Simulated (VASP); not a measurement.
Consider the following.

```xyz
2
Lattice="2.9243 0.0000 0.0000 0.0000 2.9566 0.0000 0.0000 0.0000 2.9632" Properties=species:S:1:pos:R:3 pbc="T T T"
Zn     1.4621     1.4783     1.4816
Cu     0.0676     0.0000     0.0000
```

Method: PBE GGA, VASP's PBE PAW potentials (set 64) (plane waves; VASP). Numerical set-up: 400 eV cut-off, 11×11×11 Γ-centred mesh, first-order Methfessel-Paxton smearing of 0.10 eV, potentials Zn Cu.

Question: What does the run give for the energy per atom (σ→0), pressure, largest force, band gap (on the k-mesh) with the smallest direct gap where there is one?

Answer: 
* **band gap (on the k-mesh)**: none (metal, semimetal or under 0.01 eV)
* **energy per atom (σ→0)**: -2.501 eV/atom
* **pressure**: 1.96 GPa
* **largest force**: 0.324 eV/Å

Total energies compare only between runs with the same potentials, cut-off and functional.

The compound is CuZn in the CsCl type structure. The cell was not relaxed at this level, atoms are displaced from their ideal sites. The electron count is odd and the run is not spin-polarised, which forces a metal.
